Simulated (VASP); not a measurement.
VASP runs on HfO2 (space group Fm-3m) share one base input (LDA (Ceperley-Alder, Perdew-Zunger), plane waves, VASP's LDA PAW potentials (set 64)) and change the settings named in each case.

**POSCAR**
```
HfO2
1
    0.0000000000     2.5563370000     2.5563370000
    2.5563370000     0.0000000000     2.5563370000
    2.5563370000     2.5563370000     0.0000000000
Hf O
1 2
Direct
  0.0000000000   0.0000000000   0.0000000000
  0.7500000000   0.7500000000   0.7500000000
  0.2500000000   0.2500000000   0.2500000000
```

INCAR:
```
! general
SYSTEM   =  HfO2
PREC     =  Accurate
ENCUT    =  400
LREAL    =  .FALSE.
LASPH    =  .TRUE.

! electronic loop
EDIFF    =  1E-6
NELM     =  100
ALGO     =  Normal
LMAXMIX  =  6

! smearing
ISMEAR   =  -1
SIGMA    =  0.02

! ions
ISIF     =  2

! output
LWAVE    =  .FALSE.
LCHARG   =  .FALSE.
```

KPOINTS:
```
Automatic
0
gamma
  6 6 6
0 0 0
```

POTCAR, in this order: Hf_pv O (LDA.64 set). Program: vasp_std.

```json
[
 {"change": "base run", "E(σ→0) (eV/atom)": "-10.9843", "pressure (GPa)": "-24.87", "−TS (eV)": "0.0000"},
 {"change": "EDIFF = 1E-09, ENCUT = 560, KPOINTS 9×9×9 Γ-centred mesh", "E(σ→0) (eV/atom)": "-10.9726", "pressure (GPa)": "-19.13", "−TS (eV)": "0.0000"},
 {"change": "EDIFF = 1E-04, ENCUT = 280, SIGMA = 0.5, KPOINTS 4×4×4 Γ-centred mesh shifted by (0.5, 0.5, 0.5)", "E(σ→0) (eV/atom)": "-11.0820", "pressure (GPa)": "-80.02", "−TS (eV)": "-0.1112"},
 {"change": "EDIFF = 1E-04, ENCUT = 320, SIGMA = 0.136", "E(σ→0) (eV/atom)": "-11.0432", "pressure (GPa)": "-50.54", "−TS (eV)": "0.0000"},
 {"change": "EDIFF = 1E-03, ENCUT = 320, KPOINTS 2×2×2 Γ-centred mesh shifted by (0.5, 0.5, 0.5)", "E(σ→0) (eV/atom)": "___", "pressure (GPa)": "___", "−TS (eV)": "___"},
 {"change": "ENCUT = 200, KPOINTS 2×2×2 Γ-centred mesh", "E(σ→0) (eV/atom)": "-11.3400", "pressure (GPa)": "-193.28", "−TS (eV)": "0.0000"},
 {"change": "AEXX = 0.2, AGGAC = 0.81, AGGAX = 0.72, ALDAC = 0.19, GGA = B3, HFRCUT = -1, ISYM = 3, LHFCALC = .TRUE., PRECFOCK = Fast, KPOINTS 4×4×4 Γ-centred mesh, POTCAR Hf_pv O (PBE.64 set)", "E(σ→0) (eV/atom)": "-11.9102", "pressure (GPa)": "-11.86", "−TS (eV)": "0.0000"},
 {"change": "AEXX = 0.25, GGA = PE, HFSCREEN = 0.2, ISYM = 3, LHFCALC = .TRUE., PRECFOCK = Fast, KPOINTS 3×3×3 Γ-centred mesh, POTCAR Hf_pv O (PBE.64 set)", "E(σ→0) (eV/atom)": "-12.1129", "pressure (GPa)": "-18.64", "−TS (eV)": "0.0000"}
]
```

Q: Fill in the missing entries.

A: 
- EDIFF = 1E-03, ENCUT = 320, KPOINTS 2×2×2 Γ-centred mesh shifted by (0.5, 0.5, 0.5), E(σ→0) (eV/atom): -11.0542
- EDIFF = 1E-03, ENCUT = 320, KPOINTS 2×2×2 Γ-centred mesh shifted by (0.5, 0.5, 0.5), pressure (GPa): -51.77
- EDIFF = 1E-03, ENCUT = 320, KPOINTS 2×2×2 Γ-centred mesh shifted by (0.5, 0.5, 0.5), −TS (eV): 0.0000

Energies of different potentials or functionals have different zeros.   At this cut-off the pressure may carry a Pulay error.

The structure comes from a computed database's HfO2 entry; how it stands against other phases isn't given here. The cell was not relaxed at this level, its lattice was scaled by up to 2.5 %.
